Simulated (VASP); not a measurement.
Output of a VASP run:

OUTCAR:
```
 ion  position               nearest neighbor table
   1  0.000  0.000  0.000-   2 3.04   3 3.04   3 3.04   2 3.04   3 3.04   2 3.04
   2  0.333  0.667  0.226-   1 3.04   1 3.04   1 3.04
   3  0.667  0.333  0.774-   1 3.04   1 3.04   1 3.04
  LATTYP: Found a hexagonal cell.
 ALAT       =     4.3485930594
 C/A-ratio  =     1.7384471446
 Subroutine PRICEL returns:
 Original cell was already a primitive cell.
 Subroutine GETGRP returns: Found 12 space group operations
The static configuration has the point symmetry D_3d.
The dynamic configuration has the point symmetry D_3d.
 Subroutine INISYM returns: Found 12 space group operations
 Subroutine IBZKPT returns following result:
 Found     12 irreducible k-points:

 Following reciprocal coordinates:
            Coordinates               Weight
  0.000000  0.000000  0.000000      1.000000
  0.200000 -0.000000  0.000000      6.000000
  0.400000  0.000000  0.000000      6.000000
  0.200000  0.200000  0.000000      6.000000
  0.400000  0.200000  0.000000      6.000000
  0.000000  0.000000  0.333333      2.000000
  0.200000 -0.000000  0.333333      6.000000
  0.000000  0.200000  0.333333      6.000000
  0.400000  0.000000  0.333333      6.000000
  0.000000  0.400000  0.333333      6.000000
  0.200000  0.200000  0.333333     12.000000
  0.400000  0.200000  0.333333     12.000000
   k-points           NKPTS =     12   k-points in BZ     NKDIM =     12   number of bands    NBANDS=     17
   number of dos      NEDOS =    301   number of ions     NIONS =      3
   total plane-waves  NPLWV =  55296
   dimension x,y,z NGX =    32 NGY =   32 NGZ =   54
   dimension x,y,z NGXF=    64 NGYF=   64 NGZF=  108
   ions per type =               1   2
   PREC   = accura    normal or accurate (medium, high low for compatibility)
   ISTART =      0    job   : 0-new  1-cont  2-samecut
   ICHARG =      2    charge: 1-file 2-atom 10-const
   ISPIN  =      1    spin polarized calculation?
   LNONCOLLINEAR =      F non collinear calculations
   LSORBIT =      F    spin-orbit coupling
   INIWAV =      1    electr: 0-lowe 1-rand  2-diag
   ENCUT  =  480.0 eV  35.28 Ry    5.94 a.u.   7.77  7.77 13.50*2*pi/ulx,y,z
   NELM   =    100;   NELMIN=  2; NELMDL= -5     # of ELM steps
   EDIFF  = 0.1E-05   stopping-criterion for ELM
   LREAL  =      F    real-space projection
   NLSPLINE    = F    spline interpolate recip. space projectors
   LMAXMIX     =    4 max onsite mixed and CHGCAR
   VOSKOWN=      0    Vosko Wilk Nusair interpolation
   EDIFFG = -.2E-01   stopping-criterion for IOM
   NSW    =     60    number of steps for IOM
   NBLOCK =      1;   KBLOCK =     60    inner block; outer block
   IBRION =      2    ionic relax: 0-MD 1-quasi-New 2-CG
   NFREE  =      1    steps in history (QN), initial steepest desc. (CG)
   ISIF   =      3    stress and relaxation
   ISYM   =      2    0-nonsym 1-usesym 2-fastsym
   TEIN   =    0.0    initial temperature
   TEBEG  =    0.0;   TEEND  =   0.0 temperature during run
   SMASS  =  -3.00    Nose mass-parameter (am)
   PSTRESS=    0.0 pullay stress
   NELECT =      26.0000    total number of electrons
   EFERMI =   0.00;   METHOD = LEGACY
   ISMEAR =     0;   SIGMA  =   0.05  broadening in eV -4-tet -1-fermi 0-gaus
   IALGO  =     38    algorithm
   LDIAG  =      T    sub-space diagonalisation (order eigenvalues)
   IMIX   =      4    mixing-type and parameters
     AMIX     =   0.40;   BMIX     =  1.00
     AMIX_MAG =   1.60;   BMIX_MAG =  1.00
     AMIN     =   0.10
   GGA     = PE    functional components
   VOSKOWN =     0    Vosko Wilk Nusair interpolation
   LHFCALC =     F    Hartree Fock is set to
   LHFONE  =     F    Hartree Fock one center treatment
   AEXX    =    0.0000 exact exchange contribution
   IVDW    =     0    specifies the selected vdW correction
   LEPSILON=     F    determine dielectric tensor
   LRPA    =     F    only Hartree local field effects (RPA)
  energy-cutoff  :      480.00
  volume of cell :      123.81
...
```

OSZICAR:
```
       N       E                     dE             d eps       ncg     rms          rms(c)
DAV:   1     0.159913109324E+03    0.15991E+03   -0.10956E+04   408   0.121E+03
DAV:   2     0.348150018725E+01   -0.15643E+03   -0.15305E+03   516   0.265E+02
DAV:   3    -0.575175505556E+01   -0.92333E+01   -0.92154E+01   473   0.675E+01
DAV:   4    -0.590914898293E+01   -0.15739E+00   -0.15738E+00   663   0.788E+00
DAV:   5    -0.590987915490E+01   -0.73017E-03   -0.73016E-03   536   0.513E-01    0.584E+00
DAV:   6    -0.557394857826E+01    0.33593E+00   -0.72360E-01   427   0.863E+00    0.498E+00
DAV:   7    -0.554476029144E+01    0.29188E-01   -0.22746E-01   496   0.309E+00    0.215E+00
DAV:   8    -0.554463905427E+01    0.12124E-03   -0.27251E-02   449   0.195E+00    0.394E-01
DAV:   9    -0.554455783674E+01    0.81218E-04   -0.29755E-03   510   0.612E-01    0.115E-01
DAV:  10    -0.554458016624E+01   -0.22330E-04   -0.36484E-04   441   0.201E-01    0.363E-02
DAV:  11    -0.554459850487E+01   -0.18339E-04   -0.42294E-05   521   0.561E-02    0.168E-02
DAV:  12    -0.554459888861E+01   -0.38374E-06   -0.20324E-06   481   0.127E-02
   1 F= -.55445989E+01 E0= -.55445989E+01  d E =-.554460E+01
       N       E                     dE             d eps       ncg     rms          rms(c)
DAV:   1    -0.554509517550E+01   -0.49667E-03   -0.18268E-02   434   0.101E+00    0.113E-01
DAV:   2    -0.554483172780E+01    0.26345E-03   -0.43363E-04   454   0.209E-01    0.551E-02
DAV:   3    -0.554474786150E+01    0.83866E-04   -0.12463E-04   468   0.840E-02    0.288E-02
DAV:   4    -0.554473674188E+01    0.11120E-04   -0.21958E-05   497   0.373E-02    0.962E-03
DAV:   5    -0.554473673698E+01    0.48972E-08   -0.19078E-06   272   0.119E-02
   2 F= -.55447367E+01 E0= -.55447367E+01  d E =-.137848E-03
       N       E                     dE             d eps       ncg     rms          rms(c)
DAV:   1    -0.554597318481E+01   -0.12364E-02   -0.57064E-02   440   0.179E+00    0.199E-01
DAV:   2    -0.554514904705E+01    0.82414E-03   -0.13686E-03   442   0.372E-01    0.968E-02
DAV:   3    -0.554488780186E+01    0.26125E-03   -0.38539E-04   464   0.148E-01    0.514E-02
DAV:   4    -0.554485054964E+01    0.37252E-04   -0.70797E-05   492   0.669E-02    0.168E-02
DAV:   5    -0.554485061707E+01   -0.67428E-07   -0.64846E-06   455   0.214E-02
   3 F= -.55448506E+01 E0= -.55448506E+01  d E =-.251728E-03
```

File OUTCAR:
```
------------------------ aborting loop because EDIFF is reached ----------------------------------------
  FORCE on cell =-STRESS in cart. coord.  units (eV):
  Direction    XX          YY          ZZ          XY          YZ          ZX
  --------------------------------------------------------------------------------------
  Total        0.0283204      0.0283204      0.0576632     -0.0000000      0.0000000     -0.0000000
  in kB        0.3671957      0.3671957      0.7476472     -0.0000000      0.0000000     -0.0000000
  external PRESSURE =       0.4940129 kB  Pullay stress =       0.0000000 kB
  volume of cell :      123.57
      direct lattice vectors                 reciprocal lattice vectors
     4.338116336  0.000000000  0.000000000     0.230514796  0.133087768  0.000000000
    -2.169058168  3.756919259  0.000000000     0.000000000  0.266175537  0.000000000
    -0.000000000  0.000000000  7.581928071     0.000000000  0.000000000  0.131892573
  FREE ENERGIE OF THE ION-ELECTRON SYSTEM (eV)
  ---------------------------------------------------
  free  energy   TOTEN  =        -5.5448506171 eV

  energy  without entropy=       -5.5448506171  energy(sigma->0) =       -5.54485062

 reached required accuracy - stopping structural energy minimisation
```
(Selected blocks of OUTCAR.)

**POSCAR**
```
CdI2
1
    4.3485930594    -0.0000000000    -0.0000000000
   -2.1742965297     3.7659923698     0.0000000000
    0.0000000000     0.0000000000     7.5597991873
Cd I
1 2
Direct
  0.0000000000   0.0000000000   0.0000000000
  0.3333330000   0.6666670000   0.2263818280
  0.6666670000   0.3333330000   0.7736181720
```

Q: Reconstruct the remaining input files.

A: This is not unique; one that fits is the input of the run itself, PBE GGA, plane waves, VASP's PBE PAW potentials (set 64).

### INCAR
```
SYSTEM = CdI2
PREC = Accurate
ENCUT = 480
EDIFF = 1E-6
NELM = 100
ALGO = Normal
LREAL = .FALSE.
LASPH = .TRUE.
ISMEAR = 0
SIGMA = 0.05
GGA = PE
LMAXMIX = 4
LWAVE = .FALSE.
LCHARG = .FALSE.
IBRION = 2
ISIF = 3
NSW = 60
EDIFFG = -0.02
```

File KPOINTS:
```
Automatic mesh
0
Gamma
5 5 3
0 0 0
```

POTCAR, in this order: Cd I (PBE.64 set). Program: vasp_std.

Without a dispersion term in the relaxation, distances and binding between the weakly bound layers, chains or molecules are unreliable, and so is what depends on them.

The compound is CdI2 in the 1T layered structure. This run relaxes it. Symmetry was kept, so distortions that lower it aren't found. The start is the result of an earlier pass.
